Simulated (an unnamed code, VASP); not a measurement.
# Cross-check of Al53P54H36 (AlP(100) slab, H on both faces) between VASP and the unnamed code, part 2 of 2

One calculation is typed for both programs; each brings its own data sets. How far apart do they land? The structure shown is the start of the unnamed-code relaxation below; VASP solves that cell, so the two are compared at the walk's first step.

VASP 6.6.1 and the unnamed code.

So far: Set-up; the unnamed code: relaxation, LDA.

## 3. VASP: single point, LDA, start cell

Level of this step: LDA; plane waves and PAW (Al, P, H) (VASP).

The same cell, functional (in two slightly different forms), mesh and smearing now go to VASP, with its own data sets.

Lines of VASP's logs that name or quote its potential files are left out.

The input, INCAR:

```
SYSTEM = Al53P54H36
PREC = Accurate
ENCUT = 400
EDIFF = 1E-06
NELM = 120
ISMEAR = 0
SIGMA = 0.025
LREAL = Auto
ALGO = Normal
GGA = PW92
NBANDS = 332
LORBIT = 11
LWAVE = .FALSE.
LCHARG = .FALSE.
ISIF = 2
LASPH = .TRUE.
GGA_COMPAT = .FALSE.
```

The input, POSCAR:

```
Al53P54H36
1.0
   11.5887700000      0.0000000000      0.0000000000
    0.0000000000     11.5887700000      0.0000000000
    0.0000000000      0.0000000000     26.7553000000
Al P H
53 54 36
Direct
    0.2569125110      0.1868274200      0.2745100971
    0.0954372207      0.3330465615      0.3753686186
[... 2 atom lines left out ...]
    0.2638157458      0.1685597350      0.6737618341
    0.0935302021      0.9971895205      0.7720788031
[... 3 atom lines left out ...]
    0.0971285132      0.6659378001      0.5728509865
    0.2669826047      0.4997510521      0.6715604011
[... 3 atom lines left out ...]
    0.2620036466      0.8334620499      0.4738612537
    0.0965762544      0.0001812099      0.5746487612
    0.1147231328      0.6661103810      0.7701614260
[... 4 atom lines left out ...]
    0.5954212570      0.1634513413      0.6752792905
    0.3920519606      0.9999076692      0.7723105329
[... 3 atom lines left out ...]
    0.4301837037      0.6667057850      0.5729705890
    0.5919437524      0.4999063749      0.6724686324
[... 4 atom lines left out ...]
    0.4281472494      0.9998041207      0.5736583032
    0.5952831923      0.8368532640      0.6748606818
    0.4105440008      0.6659205420      0.7757603166
[... 4 atom lines left out ...]
    0.9234370861      0.1678176372      0.6728386525
[... 5 atom lines left out ...]
    0.9293911261      0.4998114554      0.6698598035
[... 5 atom lines left out ...]
    0.9282003181      0.8316585798      0.6728610780
[... 4 atom lines left out ...]
    0.0964727059      0.1657294087      0.5235598181
[... 1 atom line left out ...]
    0.0923135070      0.1646939235      0.7212813910
[... 3 atom lines left out ...]
    0.0963605283      0.4998804877      0.5226104734
    0.2640573590      0.6668611078      0.6221608429
    0.0962483508      0.5023483942      0.7195695806
[... 3 atom lines left out ...]
    0.0963173831      0.8341005991      0.5237317466
    0.2636431649      0.9998904111      0.6244407650
    0.0953595593      0.8301657553      0.7218009142
[... 3 atom lines left out ...]
    0.4293466865      0.1660573124      0.5232907125
[... 1 atom line left out ...]
    0.4278020877      0.1691292519      0.7254899029
[... 3 atom lines left out ...]
    0.4296918482      0.4999667782      0.5229692809
    0.5944461750      0.6683798194      0.6242090352
    0.4287857987      0.4998114554      0.7256992073
[... 3 atom lines left out ...]
    0.4287512825      0.8337122922      0.5230290821
    0.5936868192      0.0000690323      0.6234204064
    0.4285614435      0.8306834979      0.7256207181
[... 10 atom lines left out ...]
    0.9292358033      0.6669215111      0.6216002063
[... 5 atom lines left out ...]
    0.9290891095      0.9997609755      0.6235586968
[... 3 atom lines left out ...]
    0.1020729551      0.9994762171      0.8315399192
    0.2492585494      0.9997264593      0.7620209828
[... 6 atom lines left out ...]
    0.0314614925      0.6581975481      0.8182304067
[... 3 atom lines left out ...]
    0.5824000304      0.0026663744      0.7622190744
    0.4183532851      0.9999594435      0.8306615885
[... 6 atom lines left out ...]
    0.2561100099      0.6628313445      0.7849211184
    0.4359220176      0.6625638441      0.8340104577
[... 2 atom lines left out ...]
    0.9397114620      0.0003624198      0.7671414636
    0.6196429820      0.9998731531      0.7888306242
[... 7 atom lines left out ...]
    0.6075364340      0.6647124760      0.7923701098
```

The input, KPOINTS:

```
Automatic mesh
0
Gamma
1 1 1
0 0 0
```

PAW data sets: Al, P and H (LDA family, release 64).

The run is started by

```
export OMP_NUM_THREADS=3
mpirun -np 1 vasp_gam
```

Numbers of over 12 decimals in the logs are rounded to 6 here.

Output:

```text
[banner, memory and clock lines left out]
running    1 mpi-ranks, on    1 nodes
[...]
Offloading initialized ...    1 GPUs detected
[...]
|                                                                             |
|               ----> ADVICE to this user running VASP <----                  |
|                                                                             |
|     You enforced a specific xc type in the INCAR file but a different       |
|     [... a line on the potential file left out ...]
|     I HOPE YOU KNOW WHAT YOU ARE DOING!                                     |
|                                                                             |

 LDA part: xc-table for (Slater(with rela. corr.)+PW92), standard interpolation
 POSCAR, INCAR and KPOINTS ok, starting setup
[...]
entering main loop
       N       E                     dE             d eps       ncg     rms          rms(c)
DAV:   1     0.262427359601E+04    0.26243E+04   -0.16125E+05   664   0.953E+02
DAV:   2    -0.358117852980E+03   -0.29824E+04   -0.28047E+04   968   0.197E+02
DAV:   3    -0.726749513639E+03   -0.36863E+03   -0.36327E+03   808   0.718E+01
DAV:   4    -0.745764514215E+03   -0.19015E+02   -0.18955E+02   848   0.181E+01
[...]
DAV:  38    -0.708068370071E+03   -0.28855E-05   -0.21967E-07   544   0.454E-04    0.193E-03
DAV:  39    -0.708068371817E+03   -0.17463E-05   -0.24829E-07   560   0.340E-04    0.113E-03
DAV:  40    -0.708068372128E+03   -0.31111E-06   -0.44632E-08   544   0.236E-04
   1 F= -.70806837E+03 E0= -.70805180E+03  d E =-.331514E-01
```

Hardware: 1 × NVIDIA H100 80GB HBM3 (shared with other runs) with 1 MPI rank × 3 threads of AMD EPYC 7R13 (Zen 3), shared host.

Parts of OUTCAR (step 3):

```text
  FREE ENERGIE OF THE ION-ELECTRON SYSTEM (eV)
  ---------------------------------------------------
  free  energy   TOTEN  =      -708.0683721280 eV

  energy  without entropy=     -708.0352207233  energy(sigma->0) =     -708.05179643
```

This run has no spin polarisation. Its electron count is odd, so without a moment it is a metal by construction.

## 4. Side by side

Known differences besides the potentials themselves: the two LDA forms differ slightly; the cutoff is 420 eV in the unnamed code and 400 eV in VASP (PREC = Accurate, projectors in real space); VASP's log shows a relativistic correction to its local exchange, the unnamed code's none. Total energies have different zeros and are not compared.

Forces on 10 of the 143 atoms, those with the largest forces and the largest differences (eV/Å; atoms numbered as in POSCAR):

| atom | unnamed code x, y, z | VASP x, y, z |
| --- | --- | --- |
| Al5 | 0.007, -0.599, -0.464 | 0.007, -0.599, -0.462 |
| Al6 | 0.635, -0.375, -0.129 | 0.635, -0.376, -0.146 |
| Al16 | 0.574, 0.057, 0.386 | 0.573, 0.057, 0.385 |
| Al33 | -0.517, -0.014, 0.380 | -0.517, -0.015, 0.379 |
| Al34 | -0.700, -0.082, 0.311 | -0.700, -0.084, 0.313 |
| Al41 | 0.203, 0.020, -1.357 | 0.190, 0.020, -1.356 |
| Al52 | 0.645, -0.018, 0.334 | 0.643, -0.018, 0.335 |
| H119 | 0.067, 0.008, 0.012 | 0.110, 0.003, -0.011 |
| H122 | 0.124, -0.264, 0.255 | 0.098, -0.262, 0.209 |
| H135 | -0.096, 0.056, -0.016 | -0.069, 0.053, 0.032 |

The forces differ by 9.5 meV/Å r.m.s., which is 6.4 % of the r.m.s. force of 0.149 eV/Å (both taken over all components). Where the cell holds vacuum, a pressure given here is an average over it and none of the material.

## 5. What came out

```yaml
r_m_s_force_difference_single_point_lda_start_cell: 9.5 meV/Å
```

**Reading.** The r.m.s. force difference is 9.5 meV/Å (single point, LDA, start cell), within the 12 meV/Å picked in this series as the mark of a large difference. How closely two codes agree says nothing of how well the functional describes the real material.

[Lines on the potential files, build, host, timing and source positions are cut from VASP's logs without a mark.]

[Logs are printed without paths, hosts, clocks, repeated set-up lines and the standing remarks that a program may print on its own settings, such as how far it seeks lower states.]

[Hosts, paths, dates, database ids (printed as entryN), source tags and the programs' standing remarks are cut or masked in the printed files.]

[VASP runs that did not converge can be left out without a line of their own.]
